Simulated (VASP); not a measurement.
Data:

```yaml
crystal:
  lattice:
    - [3.30981, 0.00000, 0.00000]
    - [-1.65490, 2.86638, 0.00000]
    - [0.00000, 0.00000, 3.25611]
  atoms:
    - { symbol: Mo, position: [0.00000, 0.00000, 0.00000] }
    - { symbol: P, position: [0.33333, 0.66667, 0.50000] }
```

These are PBEsol GGA, VASP's PBE PAW potentials (set 64) (plane waves; VASP) values and carry that method's errors. Numerical set-up: 300 eV cut-off, 11×11×10 Γ-centred mesh, first-order Methfessel-Paxton smearing of 0.10 eV, potentials Mo_sv P.

At this cut-off the stress carries a Pulay error, which pulls relaxed volumes low.

Problem. Give the stress tensor in GPa (positive for a compressed cell).

Solution. 
```
-16.63    0.00    0.00
  0.00  -16.63    0.00
  0.00    0.00  -19.56
```
The pressure is its mean diagonal, -17.61 GPa.

The structure comes from a computed database's MoP entry; how it stands against other phases isn't given here. The cell was not relaxed at this level. The electron count is odd and the run is not spin-polarised, which forces a metal.
